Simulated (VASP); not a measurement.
Data:

```
CELL_PARAMETERS angstrom
      3.44766     0.00000     0.00000
      0.00000     7.18894     0.00000
      0.00000     0.00000    26.15645
ATOMIC_POSITIONS crystal
  O  0.00000 0.50000 0.31075
  O  0.00000 0.00000 0.44695
  O  0.50000 0.81485 0.35369
  O  0.50000 0.18515 0.35369
  O  0.00000 0.50000 0.41610
  O  0.00000 0.50000 0.58390
  O  0.50000 0.30301 0.50000
  O  0.50000 0.69699 0.50000
  O  0.00000 0.00000 0.55305
  O  0.50000 0.81485 0.64631
  O  0.50000 0.18515 0.64631
  O  0.00000 0.50000 0.68925
  Pb 0.00000 0.00000 0.36489
  Pb 0.50000 0.50000 0.35909
  Pb 0.00000 0.50000 0.50000
  Pb 0.50000 0.00000 0.50000
  Pb 0.00000 0.00000 0.63511
  Pb 0.50000 0.50000 0.64091
```

Method: PBE GGA, VASP's PBE PAW potentials (set 64) (plane waves; VASP). Numerical set-up: PREC = Normal, LREAL = Auto, 450 eV cut-off, 8×4×1 Γ-centred mesh, first-order Methfessel-Paxton smearing of 0.10 eV, potentials O Pb_d.

Unless said otherwise, spin-orbit coupling is left out, though it shifts the bands of the heavy elements here.

Q: Estimate the energy per atom (σ→0), band gap (on the k-mesh) with the smallest direct gap where there is one.

A: 
| Property | Value |
|---|---|
| band gap (on the k-mesh) | none (metal, semimetal or under 0.01 eV) |
| energy per atom (σ→0) | -5.214 eV/atom |

Only differences to runs with the same potentials and settings are physical.

The cell is a thin slab with vacuum, built from PbO2 (rutile): (110) face.
